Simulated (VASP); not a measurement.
All values below come from PBEsol GGA, VASP's PBE PAW potentials (set 64) (plane waves; VASP).

VASP input:

### KPOINTS
```
Automatic mesh
0
Gamma
7 7 4
0 0 0
```

### POSCAR
```
SnSe2
1.0
  1.9097740925  -3.3078259723   0.0000000000
  1.9097740925   3.3078259723   0.0000000000
  0.0000000000   0.0000000000   6.2565583339
Sn Se
1 2
Cart
  0.0000000000   0.0000000000   0.0000000000
  1.9097740925   1.1026108627   1.5846058938
  1.9097740925  -1.1026108627   4.6719524401
```

**INCAR**
```
! general
SYSTEM  = SnSe2
PREC    = Accurate
ENCUT   = 500
LREAL   = .False.   ! projection in real space or not
LASPH   = .True.

! electronic loop
EDIFF   = 1E-6   ! SCF stop (eV)
NELM    = 100   ! most electronic steps
ALGO    = Normal
LMAXMIX = 4   ! l cut-off of mixed one-centre charges

! smearing
ISMEAR  = 0
SIGMA   = 0.05

! functional
GGA     = PS   ! PBEsol

! ions
IBRION  = 2   ! conjugate gradients
NSW     = 40
ISIF    = 3   ! ions, shape and volume
EDIFFG  = -0.02   ! ionic stop

! output
LWAVE   = .False.
LCHARG  = .False.
```

POTCAR, in this order: Sn_d Se (PBE.64 set). Program: vasp_std.

The run wrote:

OUTCAR:
```
 ion  position               nearest neighbor table
   1  0.000  0.000  0.000-   2 2.72   3 2.72   3 2.72   2 2.72   3 2.72   2 2.72
   2  0.333  0.667  0.253-   1 2.72   1 2.72   1 2.72
   3  0.667  0.333  0.747-   1 2.72   1 2.72   1 2.72
  LATTYP: Found a hexagonal cell.
 ALAT       =     3.8195483696
 C/A-ratio  =     1.6380361573
 Subroutine PRICEL returns:
 Original cell was already a primitive cell.
 Subroutine GETGRP returns: Found 12 space group operations
The static configuration has the point symmetry D_3d.
The dynamic configuration has the point symmetry D_3d.
 Subroutine INISYM returns: Found 12 space group operations
 Subroutine IBZKPT returns following result:
 Found     28 irreducible k-points:

 Following reciprocal coordinates:
            Coordinates               Weight
  0.000000  0.000000  0.000000      1.000000
  0.142857 -0.000000  0.000000      6.000000
  0.285714  0.000000  0.000000      6.000000
  0.428571  0.000000  0.000000      6.000000
  0.142857  0.142857  0.000000      6.000000
  0.285714  0.142857  0.000000     12.000000
  0.428571  0.142857  0.000000      6.000000
...
```

OSZICAR:
```
       N       E                     dE             d eps       ncg     rms          rms(c)
DAV:   1     0.192071836787E+03    0.19207E+03   -0.12169E+04   960   0.164E+03
DAV:   2     0.719947594160E+01   -0.18487E+03   -0.18140E+03  1058   0.388E+02
DAV:   3    -0.125819947955E+02   -0.19781E+02   -0.18939E+02  1215   0.118E+02
DAV:   4    -0.132305509173E+02   -0.64856E+00   -0.64782E+00  1138   0.219E+01
DAV:   5    -0.132460957426E+02   -0.15545E-01   -0.15543E-01  1427   0.348E+00    0.491E+00
DAV:   6    -0.130056625351E+02    0.24043E+00   -0.55456E-01  1407   0.886E+00    0.312E+00
DAV:   7    -0.129793859357E+02    0.26277E-01   -0.14509E-01  1226   0.298E+00    0.886E-01
DAV:   8    -0.129774315280E+02    0.19544E-02   -0.11431E-02  1177   0.111E+00    0.245E-01
DAV:   9    -0.129774677999E+02   -0.36272E-04   -0.11016E-03  1161   0.273E-01    0.705E-02
DAV:  10    -0.129774703222E+02   -0.25223E-05   -0.97872E-05  1302   0.699E-02    0.268E-02
DAV:  11    -0.129774830254E+02   -0.12703E-04   -0.25784E-05  1125   0.310E-02    0.649E-03
DAV:  12    -0.129774830564E+02   -0.31034E-07   -0.11631E-06   953   0.987E-03
   1 F= -.12977483E+02 E0= -.12977483E+02  d E =-.129775E+02
       N       E                     dE             d eps       ncg     rms          rms(c)
DAV:   1    -0.129777301638E+02   -0.24714E-03   -0.88715E-03  1052   0.103E+00    0.637E-02
DAV:   2    -0.129776402255E+02    0.89938E-04   -0.40158E-04  1253   0.254E-01    0.303E-02
DAV:   3    -0.129776099044E+02    0.30321E-04   -0.81381E-05  1233   0.138E-01    0.706E-03
DAV:   4    -0.129776096083E+02    0.29613E-06   -0.48237E-06  1151   0.210E-02
   2 F= -.12977610E+02 E0= -.12977610E+02  d E =-.126552E-03
       N       E                     dE             d eps       ncg     rms          rms(c)
DAV:   1    -0.129778872061E+02   -0.27730E-03   -0.11744E-02  1045   0.118E+00    0.735E-02
DAV:   2    -0.129777667077E+02    0.12050E-03   -0.52844E-04  1246   0.293E-01    0.347E-02
DAV:   3    -0.129777260635E+02    0.40644E-04   -0.10856E-04  1231   0.160E-01    0.825E-03
DAV:   4    -0.129777255484E+02    0.51506E-06   -0.64469E-06  1279   0.242E-02
   3 F= -.12977726E+02 E0= -.12977726E+02  d E =-.242492E-03
```

**OUTCAR**
```
------------------------ aborting loop because EDIFF is reached ----------------------------------------
  FORCE on cell =-STRESS in cart. coord.  units (eV):
  Direction    XX          YY          ZZ          XY          YZ          ZX
  --------------------------------------------------------------------------------------
  Total        0.0126534      0.0126534     -0.0584244      0.0000000      0.0000000      0.0000000
  in kB        0.2569547      0.2569547     -1.1864331      0.0000000      0.0000000      0.0000000
  external PRESSURE =      -0.2241746 kB  Pullay stress =       0.0000000 kB
  volume of cell :       78.90
      direct lattice vectors                 reciprocal lattice vectors
     1.908637341 -3.305857060  0.000000000     0.261967001 -0.151246709 -0.000000000
     1.908637341  3.305857060 -0.000000000     0.261967001  0.151246709 -0.000000000
     0.000000000  0.000000000  6.252078107     0.000000000  0.000000000  0.159946818
 POSITION                                       TOTAL-FORCE (eV/Angst)
 -----------------------------------------------------------------------------------
      0.00000     -0.00000      6.25208         0.000000     -0.000000      0.000000
      1.90864      1.10195      1.58717         0.000000      0.000000      0.017733
      1.90864     -1.10195      4.66491        -0.000000      0.000000     -0.017733
 -----------------------------------------------------------------------------------
    total drift:                               -0.000000      0.000000      0.000000
  FREE ENERGIE OF THE ION-ELECTRON SYSTEM (eV)
  ---------------------------------------------------
  free  energy   TOTEN  =       -12.9777255484 eV

  energy  without entropy=      -12.9777255484  energy(sigma->0) =      -12.97772555

 reached required accuracy - stopping structural energy minimisation
```
(Selected blocks of OUTCAR.)

File CONTCAR:
```
SnSe2
   1.00000000000000
     1.9086373407694155   -3.3058570601664861    0.0000000000000000
     1.9086373407694155    3.3058570601664861   -0.0000000000000000
     0.0000000000000000    0.0000000000000000    6.2520781067111715
  Sn              Se
     1     2
Direct
     0.0000000000000000    0.0000000000000000    1.0000000000000000
     0.3333330000000032    0.6666669999999968    0.2538620562431828
     0.6666669999999968    0.3333330000000032    0.7461379437568172
```

**OUTCAR**
```
 val. band max:        3.8190001400   @ k =   0.1429  -0.0000   0.2500

 cond. band min:       4.4888354727   @ k =   0.0000   0.4286   0.2500


 Fermi energy:         4.0513145397

 k-point     1 :       0.0000    0.0000    0.0000
  band No.  band energies     occupation
      1     -17.2915      2.00000
      2     -17.2915      2.00000
      3     -17.2541      2.00000
      4     -17.2416      2.00000
      5     -17.2416      2.00000
      6      -9.9632      2.00000
      7      -8.3452      2.00000
      8      -2.3857      2.00000
      9       3.2959      2.00000
     10       3.2959      2.00000
     11       3.5666      2.00000
     12       3.5666      2.00000
     13       3.6646      2.00000
     14       4.7596      0.00000
     15       6.8329      0.00000
     16       8.4445      0.00000
     17       8.4445      0.00000

 k-point     2 :       0.1429   -0.0000    0.0000
  band No.  band energies     occupation
      1     -17.2999      2.00000
      2     -17.2843      2.00000
      3     -17.2496      2.00000
      4     -17.2455      2.00000
      5     -17.2408      2.00000
      6      -9.7651      2.00000
      7      -8.2179      2.00000
      8      -2.3418      2.00000
      9       1.6102      2.00000
     10       2.5654      2.00000
     11       2.6429      2.00000
     12       3.7266      2.00000
     13       3.7973      2.00000
     14       5.9212      0.00000
     15       7.4725      0.00000
     16       8.3191      0.00000
     17       8.7795      0.00000

 k-point     3 :       0.2857    0.0000    0.0000
  band No.  band energies     occupation
      1     -17.3221      2.00000
      2     -17.2728      2.00000
      3     -17.2578      2.00000
      4     -17.2340      2.00000
      5     -17.2327      2.00000
      6      -9.2164      2.00000
      7      -7.9442      2.00000
      8      -2.5278      2.00000
      9       0.0973      2.00000
     10       1.2484      2.00000
     11       1.8811      2.00000
...
```

Without a dispersion term in the relaxation, distances and binding between the weakly bound layers, chains or molecules are unreliable, and so is what depends on them. Unless said otherwise, spin-orbit coupling is left out, though it shifts the bands of the heavy elements here.

The compound is SnSe2 in the 1T layered structure. This run relaxes it. Symmetry was kept, so distortions that lower it aren't found.
